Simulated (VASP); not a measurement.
Here is the system:

```
GaNb3
1.0
    5.18879     0.00000     0.00000
    0.00000     5.18879     0.00000
    0.00000     0.00000     5.18879
Nb Ga
6 2
Cartesian
  1.29720   0.00000   2.59439
  2.59439   3.89159   0.00000
  3.89159   0.00000   2.59439
  2.59439   1.29720   0.00000
  0.00000   2.59439   3.89159
  0.00000   2.59439   1.29720
  0.00000   0.00000   0.00000
  2.59439   2.59439   2.59439
```

Computed with PBEsol GGA, VASP's PBE PAW potentials (set 64) (plane waves; VASP). Settings: 300 eV cut-off, 5×5×5 Γ-centred mesh, Fermi-Dirac smearing of 0.10 eV, potentials Nb_sv Ga_d.

At this cut-off the stress carries a Pulay error, which pulls relaxed volumes low. Energy and stress use the plane-wave basis of the starting cell.

**Question.** The ions, cell shape and volume are relaxed. Which structure does the run end with?

**Answer.** 
```
GaNb3
1.0
    5.11850     0.00000     0.00000
    0.00000     5.11850     0.00000
    0.00000     0.00000     5.11850
Nb Ga
6 2
Cartesian
  1.27963   5.11850   2.55925
  2.55925   3.83888   5.11850
  3.83888   0.00000   2.55925
  2.55925   1.27963   0.00000
  5.11850   2.55925   3.83888
  0.00000   2.55925   1.27963
  0.00000   5.11850   0.00000
  2.55925   2.55925   2.55925
```
Space group Pm-3n (223), at a tolerance of 0.03 Å.

**Question.** How do energy and volume change from the first to the last step?

**Answer.** The energy (σ→0) changes by -16.9 meV/atom and the volume by -4.0 %, in 4 ionic steps.

The structure type comes from a measured Nb3Ga entry of the Crystallography Open Database, whose conditions weren't checked. The starting cell was scaled, so its lattice constant isn't the measured one and the volume change isn't a difference from experiment. This run relaxes it. Symmetry was kept, so distortions that lower it aren't found. The run is one of a series of settings (EDIFFG = -0.01, IBRION = 2, ISIF = 3, NSW = 50 against the base run), some of them coarse on purpose.
